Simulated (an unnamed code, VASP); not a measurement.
# KMgBr3 (perovskite type (invented)): VASP beside the unnamed code

One calculation is typed for both programs; each brings its own data sets. How far apart do they land? The cell is generated by rule, not measured, and may not be a known phase. The cell is taken from a series of runs on this material, whose earlier steps may have relaxed, scaled, displaced or heated it; both programs get it as it stands.

Method: plane waves, with VASP 6.6.1 beside it; PBE, in the unnamed code.

## Step 1: Set-up

The structure is cubic, space group Pm-3m (No. 221). Conventional cell: a = 5.361 Å, b = 5.361 Å, c = 5.361 Å, α = 90.00°, β = 90.00°, γ = 90.00°. K has 12 Br at 3.79 Å nearest. Nearest to Mg lie 6 Br at 2.68 Å. Nearest to Br lie 2 Mg at 2.68 Å and 4 K at 3.79 Å. Farther neighbours and most contacts between anions are not listed.

## Step 2: unnamed code: zone-centre phonons, PBE

The unnamed code runs on its default PAW (the set named soft_2) files.

Second derivatives magnify differences that forces hide, and they need a tight electronic threshold.

input.yaml

```yaml
crystal:
  lattice:
    - [5.3605768829, 0.0, 0.0]
    - [0.0, 5.3605768829, 0.0]
    - [0.0, 0.0, 5.3605768829]
  atoms:
    - { symbol: K, position: [0.0, 0.0, 0.0] }
    - { symbol: Mg, position: [0.5, 0.5, 0.5] }
    - { symbol: Br, position: [0.5, 0.5, 0.0] }
    - { symbol: Br, position: [0.5, 0.0, 0.5] }
    - { symbol: Br, position: [0.0, 0.5, 0.5] }
kpoints:
  mp_grid: { grid: [4, 4, 4] }
hamiltonian:
  xc: pbe
scf:
  occupations: { method: fixed }
output:
  eigenvalues: true
phonons:
  method: dfpt
  dielectric: true
  rigid_motions: translations
```

Command:

```bash
$ dft run input.yaml --threads 4 --pin off --max-ram 9216MiB --backend cpu --events-out ev --progress --plain --runs-dir out
```

Numbers of over 12 decimals in the logs are rounded to 6 here.

What it wrote:

```text
Engine: dft, x86_64-unknown-linux-gnu
Pseudopotentials: kind: paw
Pseudopotential: K, paw, valence charge 9, recommended cutoff 420 eV (normal), K.paw
Pseudopotential: Mg, paw, valence charge 10, recommended cutoff 420 eV (normal), Mg.paw
Pseudopotential: Br, paw, valence charge 7, recommended cutoff 420 eV (normal), Br.paw
Functional definition: PBE
  parameter kappa = 0.804
  parameter beta = 0.066725
  exchange = pbe_x(kappa = kappa, mu = beta*pi^2/3)
  correlation = pbe_c(beta = beta)
Crystal: 5 atoms, lattice volume = 154.040 Å³
Basis set: ecut = 420 eV, 2969 PW (Γ), exchange–correlation on 72×72×72 points (8 copies of the dense FFT grid, shifted against one another)
Bands: 25, of which v1, the nominal top of the filled ones, is band 20 counted from 1 (19 counted from 0)
Symmetry: 48 space group operations
k-points: 30 of 64 (irreducible under 2 space group operations, time reversal used)
Non-local potential: K, projectors of the file, l = 0: 3, l = 1: 2, l = 2: 2
Non-local potential: Mg, projectors of the file, l = 0: 3, l = 1: 2, l = 2: 1
Non-local potential: Br, projectors of the file, l = 0: 2, l = 1: 2, l = 2: 2
PAW form: soft (Blöchl's): semilocal exchange-correlation on the pseudo side does not see the compensation charge
PAW one-centre angular grid: K, 110 points (default); XC on 64 Gauss nodes
PAW one-centre angular grid: Mg, 110 points (default); XC on 64 Gauss nodes
PAW one-centre angular grid: Br, 110 points (default); XC on 64 Gauss nodes
Initial density: superposition of atomic densities (neutral atoms: chi_scale 0, normalization atom), corrected by the library's trained network
Initial wavefunctions: pseudopotential atomic-orbital guess
Functional: x = pbe(κ = 0.804, μ = 0.219515), c = pbe(β = 0.066725)
SCF iter   1: F=—  HF=-11818.917268 eV  |F-HF|=—  |Δ(HF+E_count)|=         —  Δρ=4.81e-4  dr2=6.34e-4  ethr=1.77e-3  ⟨swp⟩=5.3  Hψ=3422  notcnv=0  defer=72
preconditioner: auto → Resta (q_TF=auto, 2.179 Å⁻¹)  ε∞=2.7  [insulator: Δε(μ)=2.649 eV  Ē_g=12.454 eV  n_scr=26 (ndim 8)  ℏωp=16.4 eV  f_vac=0.037  ε∞_Penn≈2.7]
SCF iter   2: F=—  HF=-11818.916723 eV  |F-HF|=—  |Δ(HF+E_count)|=   5.45e-4  Δρ=2.37e-4  dr2=1.88e-4  ethr=1.58e-6  ⟨swp⟩=3.1  Hψ=1790  notcnv=0  defer=85
SCF iter   3: F=—  HF=-11818.916754 eV  |F-HF|=—  |Δ(HF+E_count)|=   3.12e-5  Δρ=9.89e-5  dr2=1.30e-5  ethr=4.70e-7  ⟨swp⟩=2.1  Hψ=1217  notcnv=0  defer=82
SCF iter   4: F=—  HF=-11818.916753 eV  |F-HF|=—  |Δ(HF+E_count)|=   9.93e-7  Δρ=3.13e-5  dr2=2.04e-6  ethr=3.26e-8  ⟨swp⟩=2.0  Hψ=1235  notcnv=0  defer=67
SCF iter   5: F=—  HF=-11818.916754 eV  |F-HF|=—  |Δ(HF+E_count)|=   3.55e-7  Δρ=5.77e-6  dr2=8.55e-8  ethr=5.10e-9  ⟨swp⟩=2.0  Hψ=1053  notcnv=0  defer=50
SCF iter   6: F=—  HF=-11818.916754 eV  |F-HF|=—  |Δ(HF+E_count)|=   7.81e-9  Δρ=1.67e-6  dr2=5.01e-9  ethr=2.14e-10  ⟨swp⟩=2.0  Hψ=1320  notcnv=0  defer=50
SCF iter   7: F=—  HF=-11818.916754 eV  |F-HF|=—  |Δ(HF+E_count)|=   6.62e-9  Δρ=3.88e-7  dr2=2.48e-10  ethr=1.25e-11  ⟨swp⟩=2.0  Hψ=1076  notcnv=0  defer=50
SCF iter   8: F=-11818.916754 eV  HF=-11818.916754 eV  |F-HF|=9.09e-12  |Δ(HF+E_count)|=  2.51e-10  Δρ=4.13e-8  dr2=6.54e-12  ethr=1.00e-12  ⟨swp⟩=15.6  Hψ=5556  notcnv=0
SCF 1 converged in 8 iterations: F = -11818.916754 eV  dr2 = 6.54e-12
  greatest PAW one-centre occupation: 1.000 electrons in one spin orbital (limit 2), on the Mg atom at site 1 (counted from 0), in its partial waves of l = 0
DFPT response loops at Γ: preconditioner auto → Resta (q_TF=auto, 2.179 Å⁻¹)  ε∞=4.7 (no band partly filled); β = 1.00, the filter's whole step (`scf.mixing.beta` (0.50) is not read by the response loops at its default; to damp them type it under 1.00, their step now; it binds the ground state too); Broyden in place of MSR1
── the response to a field inside a basis, on 4×4×4 k-points: an SCF that follows is theirs, and a resumed run solves both again ──
Bands: 21, of which v1, the nominal top of the filled ones, is band 20 counted from 1 (19 counted from 0)
k-points: 4 of 64
Initial density: handed on by an earlier stage of this run
Initial wavefunctions: pseudopotential atomic-orbital guess (no wavefunctions were taken with the density)
Eigensolver: Dense (4 Hₖ)
SCF iter   1: F=—  HF=-11818.908068 eV  |F-HF|=—  |Δ(HF+E_count)|=         —  Δρ=6.51e-5  dr2=1.38e-6  ethr=1.00e-1
preconditioner: auto → Resta (q_TF=auto, 2.179 Å⁻¹)  ε∞=3.2  [insulator: Δε(μ)=3.505 eV  Ē_g=10.940 eV  n_scr=26 (ndim 8)  ℏωp=16.4 eV  f_vac=0.037  ε∞_Penn≈3.2]
SCF iter   2: F=—  HF=-11818.908077 eV  |F-HF|=—  |Δ(HF+E_count)|=   9.31e-6  Δρ=3.47e-5  dr2=4.12e-7  ethr=3.44e-9
SCF iter   3: F=-11818.908081 eV  HF=-11818.908081 eV  |F-HF|=5.94e-9  |Δ(HF+E_count)|=   3.84e-6  Δρ=1.40e-6  dr2=2.02e-9  ethr=1.03e-9
SCF 1 converged in 3 iterations: F = -11818.908081 eV  dr2 = 2.02e-9
DFPT response loops at Γ: preconditioner auto → none (the input reference at scf.mixing.eps_inf says where Resta's filter doesn't serve); β = 0.50; Broyden in place of MSR1
WARN: field response: ε∞ stands inside a basis, on 4×4×4 points; the force constants stand on the 4×4×4 k-mesh, whose period is 12.75 times the interband length at k = (0.0000, 0.0000, 0.0000), direct gap 3.133 eV, under 14: take them and everything formed from them as unconverged, and compare with a denser kpoints.mp_grid
SCF converged after 8 iterations
Free energy (F): -11818.916754 eV
Harris-Foulkes:  -11818.916754 eV  (|F-HF|=9.09e-12)
Internal energy: -11818.916754 eV  (E = F + TS)
E sigma→0 (E₀):  -11818.916754 eV
Fermi energy:    2.353775 eV
--- Per-component energies (eV) ---
  E_band       = -545.778448
  E_kinetic    = 731.466462
  E_local      = -3155.001778  (includes V_loc(G=0)·N_el)
  E_nonlocal   = 318.631155
  E_hartree    = 1083.325466
  E_xc         = -959.111719
  E_vxc        = -514.780928  (∫ρ·V_xc dr)
  E_paw        = -7814.530860  (= ΣΔE_a)
  E_vpaw       = -92.744214  (= ΣTr[D̂ρ^β])
  E_aug_tail   = -0.000014  (compensation charges beyond the density's cutoff)
  E_ewald      = -2023.695465
  E_smearing   = -0.000000  (= −TS)
  E_closure    = 0.000000  (closes the sum)
  Σ components = -11818.916754   (vs F -11818.916754, Δ=0.00e0)
--- Band table (eV; the first three rows and the last of 30) ---
  k-point 0: bands = [... 16 lower, 1.5914, 1.8852, 1.8852, 1.8852, 5.0178, 6.6607, 8.5375, 8.5375, ... 1 higher]
  k-point 1: bands = [... 16 lower, 1.4226, 1.4751, 1.7888, 1.7888, 5.9750, 7.3410, 8.8412, 9.1638, ... 1 higher]
  k-point 2: bands = [... 16 lower, 1.1870, 1.3665, 1.7447, 1.7447, 7.2134, 8.6307, 8.6683, 9.8886, ... 1 higher]
  k-point 29: bands = [... 16 lower, 1.2874, 2.3538, 2.3538, 2.3538, 7.6966, 8.0038, 8.0038, 8.0038, ... 1 higher]
--- Phonons (Γ-DFPT): 4 representative perturbations + reference, on 30 of 64 k-points (Σ response iterations 12) ---
  k mesh reduced under 2 symmetry operations, with k and −k counted as one. Each operation leaves every solved perturbation unchanged. A smaller set is not considered because the run solves the response to a homogeneous field
  ASR residual: 2.369e-4 → 0.000e0 eV/Å²; symmetrization residual: 3.151e-6 eV/Å²
  ASR residual per site (eV/Å²): 7.64e-5 2.37e-4 6.29e-5 6.29e-5 6.29e-5
  Γ frequencies (cm⁻¹): 0.00 0.00 0.00 28.95 28.95 28.95 43.95 43.95 43.95 84.02 84.02 84.02 184.49 184.49 184.49
  ε∞ (high-frequency dielectric tensor):
        3.169957     0.000000    -0.000000
        0.000000     3.169957     0.000000
       -0.000000     0.000000     3.169957
  ε⁰ (static dielectric tensor: ions relaxed, cell fixed):
       34.209546    -0.000000    -0.000000
       -0.000000    34.209546    -0.000000
       -0.000000    -0.000000    34.209546
  ε⁰ − ε∞ (ionic part):
       31.039588    -0.000000    -0.000000
       -0.000000    31.039588    -0.000000
       -0.000000    -0.000000    31.039588
  softest optical mode at Γ: 28.95 cm⁻¹; the repairs (sum rule, projections) moved no ω² at Γ by more than (1.78 cm⁻¹)²
  Born effective charges Z* (e; rows j = field, columns β = displacement):
    site 0:
         1.31012    0.00000    0.00000
         0.00000    1.31012   -0.00000
        -0.00000    0.00000    1.31012
    site 1:
         2.46685   -0.00000    0.00000
         0.00000    2.46685   -0.00000
        -0.00000    0.00000    2.46685
    site 2:
        -0.82929    0.00000    0.00000
        -0.00000   -0.82929   -0.00000
         0.00000    0.00000   -2.11838
    site 3:
        -0.82929    0.00000    0.00000
         0.00000   -2.11838    0.00000
        -0.00000    0.00000   -0.82929
    site 4:
        -2.11838   -0.00000    0.00000
         0.00000   -0.82929   -0.00000
        -0.00000    0.00000   -0.82929
  Z* charge neutrality: 1.631e-3 e pre-enforcement
  solved inside a basis spanned on kpoints, on 4×4×4 k-points, its susceptibility summed on 8×8×8: ε∞ is read to err by 7.0e-3, Z* by 1.1e-2 e (field_mesh: kpoints solves on kpoints); Z* is corrected for what the basis lacks
  optical modes at Γ without the LO–TO term, one row a degenerate level:
      ω (cm⁻¹)  modes    IR ((D/Å)²/amu)
[...]
optical modes at Γ + LO–TO along q̂ = [1.0000, 0.0000, 0.0000]:
      ω (cm⁻¹)  modes    IR ((D/Å)²/amu)
[...]
optical modes at Γ + LO–TO along q̂ = [0.0000, 1.0000, 0.0000]:
      ω (cm⁻¹)  modes    IR ((D/Å)²/amu)
[...]
255.88      1             7.9099
  optical modes at Γ + LO–TO along q̂ = [0.0000, 0.0000, 1.0000]:
      ω (cm⁻¹)  modes    IR ((D/Å)²/amu)
         28.95      2             3.2359
         43.95      3             0.0000
         56.84      1             0.1473
         84.02      2             1.9633
        101.37      1             0.4248
        184.49      2            11.7647
        255.88      1             7.9099
```

Wall time 10 s (4 threads of AMD EPYC 9R45 (Zen 5), shared host); peak memory 0.87 GiB.

Reading the cycles: dr2 is the Hartree energy of the density residual (eV), the measure of convergence; HF is the Harris–Foulkes estimate of the energy, which meets the free energy F at convergence.

(Part 1 of 3 ends here.)

[Lines on the potential files, build, host, timing and source positions are cut from VASP's logs without a mark.]

[Logs are printed without paths, hosts, clocks, repeated set-up lines and the standing remarks that a program may print on its own settings, such as how far it seeks lower states.]

[Hosts, paths, dates, database ids (printed as entryN), source tags and the programs' standing remarks are cut or masked in the printed files.]

[VASP runs that did not converge can be left out without a line of their own.]
